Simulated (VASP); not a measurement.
Computed with LDA (Ceperley-Alder, Perdew-Zunger), VASP's LDA PAW potentials (set 64) (plane waves; VASP).

VASP input:

### KPOINTS
```
Automatic mesh
0
gamma
  9 9 9
```

### POSCAR
```
CdSe
1
    0.0000000000     2.6845574975     2.6845574975
    2.6845574975     0.0000000000     2.6845574975
    2.6845574975     2.6845574975    -0.0000000000
Cd Se
1 1
Direct
  0.0000000000   0.0000000000   0.0000000000
  0.2500000000   0.2500000000   0.2500000000
```

INCAR:
```
# general
SYSTEM   =  CdSe
PREC     =  Accurate
ENCUT    =  500   # plane-wave cut-off (eV)
LREAL    =  F
LASPH    =  T   # aspherical one-centre terms

# electronic loop
EDIFF    =  1E-6
NELM     =  100
ALGO     =  Normal   # blocked Davidson
LMAXMIX  =  4

# smearing
ISMEAR   =  0   # Gaussian
SIGMA    =  0.05

# ions
IBRION   =  2   # conjugate gradients
NSW      =  40   # most ionic steps
ISIF     =  3
EDIFFG   =  -0.02
PSTRESS  =  450   # kbar

# output
LWAVE    =  F
LCHARG   =  F
```

POTCAR, in this order: Cd Se (LDA.64 set). Program: vasp_std.

The resulting files:

File OUTCAR:
```
 ion  position               nearest neighbor table
   1  0.000  0.000  0.000-   2 2.32   2 2.32   2 2.32   2 2.32
   2  0.250  0.250  0.250-   1 2.32   1 2.32   1 2.32   1 2.32
  LATTYP: Found a face centered cubic cell.
 ALAT       =     5.3691149950
 Subroutine PRICEL returns:
 Original cell was already a primitive cell.
 Subroutine GETGRP returns: Found 24 space group operations
The static configuration has the point symmetry T_d .
The dynamic configuration has the point symmetry T_d .
 Subroutine INISYM returns: Found 24 space group operations
 Subroutine IBZKPT returns following result:
 Found     35 irreducible k-points:

 Following reciprocal coordinates:
            Coordinates               Weight
  0.000000  0.000000  0.000000      1.000000
  0.111111  0.000000  0.000000      8.000000
  0.222222  0.000000  0.000000      8.000000
  0.333333  0.000000  0.000000      8.000000
  0.444444  0.000000  0.000000      8.000000
  0.111111  0.111111  0.000000      6.000000
  0.222222  0.111111  0.000000     24.000000
  0.333333  0.111111  0.000000     24.000000
  0.444444  0.111111  0.000000     24.000000
...
```

### OSZICAR
```
       N       E                     dE             d eps       ncg     rms          rms(c)
DAV:   1     0.117313562081E+03    0.11731E+03   -0.93322E+03   918   0.128E+03
DAV:   2    -0.156066939536E+01   -0.11887E+03   -0.11477E+03  1040   0.311E+02
DAV:   3    -0.559314669120E+01   -0.40325E+01   -0.40255E+01  1090   0.611E+01
DAV:   4    -0.560923628063E+01   -0.16090E-01   -0.16089E-01  1000   0.383E+00
DAV:   5    -0.560931693139E+01   -0.80651E-04   -0.80650E-04  1080   0.237E-01    0.158E+01
DAV:   6    -0.519926226421E+01    0.41005E+00   -0.68692E-01  1331   0.153E+01    0.107E+01
DAV:   7    -0.515031392218E+01    0.48948E-01   -0.30838E-01   980   0.498E+00    0.254E+00
DAV:   8    -0.514549871066E+01    0.48152E-02   -0.38727E-02   965   0.329E+00    0.372E-01
DAV:   9    -0.514500040406E+01    0.49831E-03   -0.41746E-03  1000   0.910E-01    0.108E-01
DAV:  10    -0.514498802502E+01    0.12379E-04   -0.12206E-04  1055   0.182E-01    0.309E-02
DAV:  11    -0.514498952597E+01   -0.15010E-05   -0.77263E-06   980   0.256E-02    0.755E-03
DAV:  12    -0.514498943833E+01    0.87640E-07   -0.60518E-07   520   0.117E-02
   1 F= 0.57230213E+01 E0= 0.57230213E+01  d E =0.572302E+01
```

File OUTCAR:
```
------------------------ aborting loop because EDIFF is reached ----------------------------------------
  FORCE on cell =-STRESS in cart. coord.  units (eV):
  Direction    XX          YY          ZZ          XY          YZ          ZX
  --------------------------------------------------------------------------------------
  Total       10.8738703     10.8738703     10.8738703     -0.0000000     -0.0000000      0.0000000
  in kB      450.2426233    450.2426233    450.2426233     -0.0000000     -0.0000000      0.0000000
  external PRESSURE =       0.2426233 kB  Pullay stress =     450.0000000 kB
  volume of cell :       38.69
      direct lattice vectors                 reciprocal lattice vectors
     0.000000000  2.684557498  2.684557498    -0.186250434  0.186250434  0.186250434
     2.684557498  0.000000000  2.684557498     0.186250434 -0.186250434  0.186250434
     2.684557498  2.684557498  0.000000000     0.186250434  0.186250434 -0.186250434
  FREE ENERGIE OF THE ION-ELECTRON SYSTEM (eV)
  ---------------------------------------------------
  free  energy   TOTEN  =        -5.1449894383 eV

  energy  without entropy=       -5.1449894383  energy(sigma->0) =       -5.14498944
  enthalpy is  TOTEN    =         5.7230212592 eV   P V=       10.8680106975

 reached required accuracy - stopping structural energy minimisation
```
(Selected blocks of OUTCAR.)

The compound is CdSe in the zinc blende structure, whereas wurtzite is the usual form at ambient pressure. It was relaxed first under an external pressure of 45 GPa. Zinc blende is hypothetical at this pressure: real CdSe gives up fourfold coordination for the rock salt structure at far lower pressure, which a relaxation started from the symmetric zinc blende cell can't show.
